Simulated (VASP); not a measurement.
VASP input:

### INCAR
```
SYSTEM = CaSn3
PREC = Accurate
ENCUT = 300
EDIFF = 1E-6
NELM = 100
ALGO = Normal
LREAL = .FALSE.
LASPH = .TRUE.
ISMEAR = -1
SIGMA = 0.05
GGA = PS
LMAXMIX = 4
LWAVE = .FALSE.
LCHARG = .FALSE.
ISIF = 2
```

**KPOINTS**
```
K-points
0
Gamma
5 5 5
```

**POSCAR**
```
CaSn3
4.741670
  1.0000000000   0.0000000000   0.0000000000
  0.0000000000   1.0000000000   0.0000000000
  0.0000000000   0.0000000000   1.0000000000
Ca Sn
1 3
Cart
  0.0000000000   0.0000000000   0.0000000000
  0.0000000000   0.5000000000   0.5000000000
  0.5000000000   0.0000000000   0.5000000000
  0.5000000000   0.5000000000   0.0000000000
```

POTCAR, in this order: Ca_sv Sn_d (PBE.64 set). Program: vasp_std.

Question: Write an equivalent input for Quantum ESPRESSO's pw.x.

Answer: One equivalent input (not run):
```
&CONTROL
  calculation = 'scf'
  pseudo_dir = './pseudo'
  outdir = './out'
  tprnfor = .true.
  tstress = .true.
/
&SYSTEM
  ibrav = 0
  nat = 4
  ntyp = 2
  ecutwfc = 72
  occupations = 'smearing'
  smearing = 'fermi-dirac'
  degauss = 0.003675
  input_dft = 'pbesol'
/
&ELECTRONS
  conv_thr = 7.3e-08
  electron_maxstep = 100
/
ATOMIC_SPECIES
  Ca 40.078 Ca.upf
  Sn 118.710 Sn.upf
CELL_PARAMETERS angstrom
     4.7416700    0.0000000    0.0000000
     0.0000000    4.7416700    0.0000000
     0.0000000    0.0000000    4.7416700
ATOMIC_POSITIONS crystal
  Ca   0.0000000  0.0000000  0.0000000
  Sn   0.0000000  0.5000000  0.5000000
  Sn   0.5000000  0.0000000  0.5000000
  Sn   0.5000000  0.5000000  0.0000000
K_POINTS automatic
  5 5 5 0 0 0
```
What does not carry over: the potentials are each code's own (VASP's PAW set, PseudoDojo norm-conserving files in pw.x), so ENCUT and ecutwfc are chosen apart and not converted; conv_thr bounds pw.x's estimated SCF error, while EDIFF bounds the energy change between steps.

The structure comes from a computed database's CaSn3 entry (Pm-3m); how it stands against other phases isn't given here. The cell was not relaxed at this level.
